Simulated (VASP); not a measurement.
# CsCaBr3 in VASP: single point with r2SCAN

Aim: the single point of CsCaBr3 with r2SCAN.

All numbers are computed with VASP 6.6.1; they aren't measurements. Logs are shortened: lines on timing, memory, paths and dates and some standing lists are left out, and cuts for length are marked.

### 1 The cell of the first run

The typed cell holds 10 atoms: a = 7.803 Å, b = 7.803 Å, c = 6.690 Å, α = 90.00°, β = 90.00°, γ = 60.00°.

### 2 Single point, r2SCAN

Contents of POSCAR:

```
CsCaBr3
1.0
    3.9014130000      6.7574440000      0.0000000000
   -3.9014130000      6.7574440000      0.0000000000
    0.0000000000      0.0000000000      6.6901930000
Br Ca Cs
6 2 2
Direct
    0.1614000000      0.6772000000      0.2715000000
    0.3228000000      0.8386000000      0.7715000000
    0.1614000000      0.1614000000      0.2715000000
    0.8386000000      0.3228000000      0.7715000000
    0.6772000000      0.1614000000      0.2715000000
    0.8386000000      0.8386000000      0.7715000000
    0.0000000000      0.0000000000      0.9954000000
    0.0000000000      0.0000000000      0.4954000000
    0.3333000000      0.3334000000      0.7500000000
    0.6666000000      0.6667000000      0.2500000000
```

Contents of INCAR.step1:

```
SYSTEM = CsCaBr3
PREC = Accurate ; ENCUT = 520
ISMEAR = -1 ; SIGMA = 0.1
LREAL = .FALSE. ; LASPH = .TRUE.
NELM = 100 ; NBANDS = 51
GGA = PE ; ALGO = Normal
EDIFF = 1E-4 ; LWAVE = .TRUE.
LCHARG = .FALSE.
```

Contents of INCAR.step2:

```
SYSTEM = CsCaBr3
PREC = Accurate ; ENCUT = 520
EDIFF = 1E-7 ; ISMEAR = -1
SIGMA = 0.1 ; LREAL = .FALSE.
LASPH = .TRUE. ; NELM = 100
ALGO = Normal ; ISIF = 2
LWAVE = .FALSE. ; LCHARG = .FALSE.
METAGGA = R2SCAN ; LMIXTAU = .TRUE.
NBANDS = 51 ; ISTART = 1
```

Contents of KPOINTS:

```
Automatic mesh
0
G
  3 3 3
  0 0 0
```

Potentials or basis: VASP PAW PBE potentials, release 64 (Br, Ca_sv, Cs_sv).

Command:

```sh
> cat potpaw_PBE.64/Br/POTCAR potpaw_PBE.64/Ca_sv/POTCAR potpaw_PBE.64/Cs_sv/POTCAR > POTCAR
> cp INCAR.step1 INCAR
> mpirun -np 1 vasp_std > vasp.out
> cp INCAR.step2 INCAR
> mpirun -np 1 vasp_std > vasp.out
```

OUTCAR:

```text
SYSTEM = CsCaBr3
   PREC = Accurate
   ENCUT = 520
   EDIFF = 1E-7
   ISMEAR = -1
   LREAL = .FALSE.
   LASPH = .TRUE.
   NELM = 100
   ISIF = 2
   METAGGA = R2SCAN
   ISTART = 1

 ion  position               nearest neighbor table
   1  0.161  0.677  0.272-   8 2.65   7 2.86
   2  0.323  0.839  0.772-   7 2.65   8 2.86
   3  0.161  0.161  0.272-   8 2.65   7 2.86
   4  0.839  0.323  0.772-   7 2.65   8 2.86
   5  0.677  0.161  0.272-   8 2.65   7 2.86
   6  0.839  0.839  0.772-   7 2.65   8 2.86
   7  0.000  0.000  0.995-   6 2.65   4 2.65   2 2.65   3 2.86   5 2.86   1 2.86
   8  0.000  0.000  0.495-   3 2.65   1 2.65   5 2.65   6 2.86   2 2.86   4 2.86
   9  0.333  0.333  0.750-
  10  0.667  0.667  0.250-

  LATTYP: Found a hexagonal cell.
 ALAT       =     7.8028246687
 C/A-ratio  =     0.8574065526

  Lattice vectors:

 A1 = (   3.9014130000,  -6.7574440000,   0.0000000000)
 A2 = (   3.9014130000,   6.7574440000,   0.0000000000)
 A3 = (   0.0000000000,   0.0000000000,   6.6901930000)

Analysis of symmetry for initial positions (statically):
=====================================================================
 Subroutine PRICEL returns:
 Original cell was already a primitive cell.

 Routine SETGRP: Setting up the symmetry group for a
 hexagonal supercell.

 Subroutine GETGRP returns: Found  2 space group operations
 (whereof  1 operations were pure point group operations)
 out of a pool of 24 trial point group operations.

The static configuration has the point symmetry C_1 .
 The point group associated with its full space group is C_1h.

Analysis of symmetry for dynamics (positions and initial velocities):
=====================================================================
 Subroutine PRICEL returns:
 Original cell was already a primitive cell.

 Routine SETGRP: Setting up the symmetry group for a
 hexagonal supercell.

 Subroutine GETGRP returns: Found  2 space group operations
 (whereof  1 operations were pure point group operations)
 out of a pool of 24 trial point group operations.

The dynamic configuration has the point symmetry C_1 .
 The point group associated with its full space group is C_1h.

 Subroutine INISYM returns: Found  2 space group operations
 (whereof  1 operations are pure point group operations),
 and found     1 'primitive' translations

----------------------------------------------------------------------------------------

                                     Primitive cell

  volume of cell :     352.7549

  direct lattice vectors                    reciprocal lattice vectors
     3.901413000  6.757444000  0.000000000     0.128158695  0.073992474  0.000000000
    -3.901413000  6.757444000  0.000000000    -0.128158695  0.073992474  0.000000000
     0.000000000  0.000000000  6.690193000     0.000000000  0.000000000  0.149472519

  length of vectors
     7.802824669  7.802824669  6.690193000     0.147984923  0.147984923  0.149472519

  position of ions in fractional coordinates (direct lattice)
     0.161400000  0.677200000  0.271500000
     0.322800000  0.838600000  0.771500000
     0.161400000  0.161400000  0.271500000
     0.838600000  0.322800000  0.771500000
     0.677200000  0.161400000  0.271500000
     0.838600000  0.838600000  0.771500000
     0.000000000  0.000000000  0.995400000
     0.000000000  0.000000000  0.495400000
     0.333300000  0.333400000  0.750000000
     0.666600000  0.666700000  0.250000000

  ion indices of the primitive-cell ions
   primitive index   ion index
                 1           1
                 2           2
                 3           3
                 4           4
                 5           5
                 6           6
                 7           7
                 8           8
                 9           9
                10          10

----------------------------------------------------------------------------------------

 KPOINTS: Automatic mesh

Automatic generation of k-mesh.
 Grid dimensions read from file:
 generate k-points for:    3    3    3

 Generating k-lattice:

  Cartesian coordinates                     Fractional coordinates (reciprocal lattice)
     0.042719565  0.024664158  0.000000000     0.333333333 -0.000000000  0.000000000
    -0.042719565  0.024664158  0.000000000    -0.000000000  0.333333333  0.000000000
     0.000000000  0.000000000  0.049824173     0.000000000  0.000000000  0.333333333

  Length of vectors
     0.049328308  0.049328308  0.049824173

  Shift w.r.t. Gamma in fractional coordinates (k-lattice)
     0.000000000  0.000000000  0.000000000

 Subroutine IBZKPT returns following result:
 ===========================================

 Found     10 irreducible k-points:

 Following reciprocal coordinates:
            Coordinates               Weight
  0.000000  0.000000  0.000000      1.000000
  0.333333  0.000000  0.000000      4.000000
  0.333333  0.333333  0.000000      2.000000
 -0.333333  0.333333  0.000000      2.000000
  0.000000  0.000000  0.333333      2.000000
  0.333333  0.000000  0.333333      4.000000
  0.333333  0.333333  0.333333      4.000000
  0.000000  0.333333  0.333333      4.000000
 -0.333333  0.333333  0.333333      2.000000
  0.333333 -0.333333  0.333333      2.000000
   k-points           NKPTS =     10   k-points in BZ     NKDIM =     10   number of bands    NBANDS=     51
   number of dos      NEDOS =    301   number of ions     NIONS =     10
   total plane-waves  NPLWV = 180000
   dimension x,y,z NGX =    60 NGY =   60 NGZ =   50
   dimension x,y,z NGXF=   120 NGYF=  120 NGZF=  100
   ions per type =               6   2   2
   NGX,Y,Z   is equivalent  to a cutoff of  12.78, 12.78, 12.42 a.u.
   NGXF,Y,Z  is equivalent  to a cutoff of  25.57, 25.57, 24.85 a.u.
 SYSTEM =  CsCaBr3
   PREC   = accura    normal or accurate (medium, high low for compatibility)
   ISTART =      1    job   : 0-new  1-cont  2-samecut
   ICHARG =      0    charge: 1-file 2-atom 10-const
   ISPIN  =      1    spin polarized calculation?
   LNONCOLLINEAR =      F non collinear calculations
   LSORBIT =      F    spin-orbit coupling
   LASPH  =      T    aspherical Exc in radial PAW
   ENCUT  =  520.0 eV  38.22 Ry    6.18 a.u.  14.51 14.51 12.44*2*pi/ulx,y,z
   NELM   =    100;   NELMIN=  2; NELMDL=  0     # of ELM steps
   EDIFF  = 0.1E-06   stopping-criterion for ELM
   LREAL  =      F    real-space projection
   EDIFFG = 0.1E-05   stopping-criterion for IOM
   NSW    =      0    number of steps for IOM
   IBRION =     -1    ionic relax: 0-MD 1-quasi-New 2-CG
   NFREE  =      0    steps in history (QN), initial steepest desc. (CG)
   ISIF   =      2    stress and relaxation
   ISYM   =      2    0-nonsym 1-usesym 2-fastsym
   POTIM  = 0.5000    time-step for ionic-motion
   TEBEG  =    0.0;   TEEND  =   0.0 temperature during run
   PSTRESS=    0.0 pullay stress
   NELECT =      80.0000    total number of electrons
   NUPDOWN=      -1.0000    fix difference up-down
   EMIN   =  10.00;   EMAX   =-10.00  energy-range for DOS
   EFERMI =   0.00;   METHOD = LEGACY
   ISMEAR =    -1;   SIGMA  =   0.10  broadening in eV -4-tet -1-fermi 0-gaus
   EFERMI_NEDOS =   21; number of points for ismear=-14 and -15
   IALGO  =     38    algorithm
   IMIX   =      4    mixing-type and parameters
     AMIX     =   0.40;   BMIX     =  1.00
     AMIX_MAG =   1.60;   BMIX_MAG =  1.00
  volume/ion in A,a.u.               =      35.28       238.05
  Fermi-wavevector in a.u.,A,eV,Ry     =   0.998345  1.886598 13.560818  0.996692
  Thomas-Fermi vector in A             =   2.130562
   LORBIT       =      0    0 simple, 1 ext, 2 COOP (PROOUT), +10 PAW based schemes
   METAGGA = R2SCAN    functional components
   LHFCALC =     F    Hartree Fock is set to
   AEXX    =    0.0000 exact exchange contribution
   IVDW    =     0    specifies the selected vdW correction
   LEPSILON=     F    determine dielectric tensor
   LRPA    =     F    only Hartree local field effects (RPA)
 non-spin polarized calculation
  energy-cutoff  :      520.00
  volume of cell :      352.75
 maximum number of plane-waves:      9517
 NGX is ok and might be reduce to    60
   NGX = 29   NGY = 29   NGZ = 25

 number of electron      79.9999995 magnetization

 Free energy of the ion-electron system (eV)
  ---------------------------------------------------
  ext. energy  EPLUGINS =         0.00000000
  ---------------------------------------------------
  free energy    TOTEN  =      -165.15913947 eV

  energy without entropy =     -165.15913947  energy(sigma->0) =     -165.15913947

 E-fermi :   1.5986     XC(G=0):  -8.3272

 val. band max:       -0.6984497513   @ k =   0.0000   0.0000   0.0000
 cond. band min:       4.1893372979   @ k =   0.0000   0.0000   0.0000
 fundamental gap:      4.8877870492
 Fermi energy:         1.5986120243

 k-point     1 :       0.0000    0.0000    0.0000
  band No.  band energies     occupation
      1     -40.4496      2.00000
      2     -40.4115      2.00000
      3     -20.9947      2.00000
      4     -20.9032      2.00000
      5     -20.8958      2.00000
      6     -20.7318      2.00000
[... 43 lines left out ...]
     50       6.9774      0.00000
     51       7.0039      0.00000

 k-point     2 :       0.3333    0.0000    0.0000
  band No.  band energies     occupation
      1     -40.4496      2.00000
      2     -40.4115      2.00000
      3     -20.9941      2.00000
      4     -20.9027      2.00000
      5     -20.8976      2.00000
      6     -20.7318      2.00000
[... 43 lines left out ...]
     50       6.8262      0.00000
     51       7.0625      0.00000

 k-point     3 :       0.3333    0.3333    0.0000
  band No.  band energies     occupation
      1     -40.4496      2.00000
      2     -40.4115      2.00000
      3     -20.9942      2.00000
      4     -20.9027      2.00000
      5     -20.8976      2.00000
      6     -20.7318      2.00000
[... 43 lines left out ...]
     50       6.8262      0.00000
     51       7.0605      0.00000

 k-point     4 :      -0.3333    0.3333    0.0000
  band No.  band energies     occupation
      1     -40.4496      2.00000
      2     -40.4115      2.00000
      3     -20.9938      2.00000
      4     -20.9005      2.00000
      5     -20.9005      2.00000
      6     -20.7309      2.00000
[... 43 lines left out ...]
     50       7.0414      0.00000
     51       7.0415      0.00000

 k-point     5 :       0.0000    0.0000    0.3333
  band No.  band energies     occupation
      1     -40.4401      2.00000
      2     -40.4211      2.00000
      3     -20.9027      2.00000
      4     -20.9015      2.00000
      5     -20.8795      2.00000
      6     -20.7044      2.00000
[... 43 lines left out ...]
     50       6.3826      0.00000
     51       6.3834      0.00000

 k-point     6 :       0.3333    0.0000    0.3333
  band No.  band energies     occupation
      1     -40.4401      2.00000
      2     -40.4211      2.00000
      3     -20.9014      2.00000
      4     -20.9000      2.00000
      5     -20.8824      2.00000
      6     -20.7044      2.00000
[... 43 lines left out ...]
     50       6.6172      0.00000
     51       6.9461      0.00000

 k-point     7 :       0.3333    0.3333    0.3333
  band No.  band energies     occupation
      1     -40.4401      2.00000
      2     -40.4211      2.00000
      3     -20.9014      2.00000
      4     -20.9000      2.00000
      5     -20.8824      2.00000
      6     -20.7044      2.00000
[... 43 lines left out ...]
     50       6.6172      0.00000
     51       6.9493      0.00000

 k-point     8 :       0.0000    0.3333    0.3333
  band No.  band energies     occupation
      1     -40.4401      2.00000
      2     -40.4211      2.00000
      3     -20.9014      2.00000
      4     -20.9000      2.00000
      5     -20.8824      2.00000
      6     -20.7044      2.00000
[... 43 lines left out ...]
     50       6.6173      0.00000
     51       6.9487      0.00000

 k-point     9 :      -0.3333    0.3333    0.3333
  band No.  band energies     occupation
      1     -40.4401      2.00000
      2     -40.4211      2.00000
      3     -20.8999      2.00000
      4     -20.8999      2.00000
      5     -20.8841      2.00000
      6     -20.7040      2.00000
[... 43 lines left out ...]
     50       6.8021      0.00000
     51       6.8740      0.00000

 k-point    10 :       0.3333   -0.3333    0.3333
  band No.  band energies     occupation
      1     -40.4401      2.00000
      2     -40.4211      2.00000
      3     -20.8999      2.00000
      4     -20.8999      2.00000
      5     -20.8841      2.00000
      6     -20.7040      2.00000
[... 43 lines left out ...]
     50       6.8021      0.00000
     51       6.8742      0.00000

------------------------ aborting loop because EDIFF is reached ----------------------------------------

  FORCE on cell =-STRESS in cart. coord.  units (eV):
  Direction    XX          YY          ZZ          XY          YZ          ZX
  --------------------------------------------------------------------------------------
  -------------------------------------------------------------------------------------
  Total        6.9233862      6.9228156      9.9492494      0.0000000      0.0000000      0.0000953
  in kB       31.4453271     31.4427355     45.1884949      0.0000000      0.0000000      0.0004330
  external PRESSURE =      36.0255192 kB  Pullay stress =       0.0000000 kB

 VOLUME and BASIS-vectors are now :
 -----------------------------------------------------------------------------
  energy-cutoff  :      520.00
  volume of cell :      352.75
      direct lattice vectors                 reciprocal lattice vectors
     3.901413000  6.757444000  0.000000000     0.128158695  0.073992474  0.000000000
    -3.901413000  6.757444000  0.000000000    -0.128158695  0.073992474  0.000000000
     0.000000000  0.000000000  6.690193000     0.000000000  0.000000000  0.149472519

 POSITION                                       TOTAL-FORCE (eV/Angst)
 -----------------------------------------------------------------------------------
     -2.01235      5.66679      1.81639         0.958519     -0.553481     -0.451576
     -2.01235      7.84810      5.16148         0.958519      0.553481     -0.451576
      0.00000      2.18130      1.81639        -0.000077      1.106776     -0.451548
      2.01235      7.84810      5.16148        -0.958539      0.553403     -0.451544
      2.01235      5.66679      1.81639        -0.958539     -0.553403     -0.451544
      0.00000     11.33359      5.16148        -0.000077     -1.106776     -0.451548
      0.00000      0.00000      6.65942        -0.000206     -0.000015      1.326362
      0.00000      0.00000      3.31432        -0.000206      0.000015      1.326362
     -0.00039      4.50519      5.01764         0.000303     -0.000203      0.028307
     -0.00039      9.00970      1.67255         0.000303      0.000203      0.028307
 -----------------------------------------------------------------------------------
    total drift:                               -0.000012      0.000000     -0.002006

  FREE ENERGIE OF THE ION-ELECTRON SYSTEM (eV)
  ---------------------------------------------------
  free  energy   TOTEN  =      -165.1591394719 eV

  energy  without entropy=     -165.1591394717  energy(sigma->0) =     -165.15913947
```

It took 16 min on 1 thread of Intel Xeon Platinum 8375C at 2.90GHz (Ice Lake), shared host; peak memory 0.55 GiB.

Results:

* Free energy: -165.1591 eV
* Pressure: 3.6 GPa
* Largest force: 1.326 eV/Å
* Band gap on the k mesh: 4.89 eV

Forces on the atoms (eV/Å):
```
Br   0.959 -0.553 -0.452
Br   0.959  0.553 -0.452
Br   0.000  1.107 -0.452
Br  -0.959  0.553 -0.452
Br  -0.959 -0.553 -0.452
Br   0.000 -1.107 -0.452
Ca   0.000  0.000  1.326
Ca   0.000  0.000  1.326
Cs   0.000  0.000  0.028
Cs   0.000  0.000  0.028
```

Caveat: the cell stands under pressure; the PAW data sets were made with another functional, which shifts forces and pressure a little; spin-orbit coupling is left out, which moves the levels of the heavy elements; an odd mesh through Γ misses points on the zone boundary, where band edges can lie.
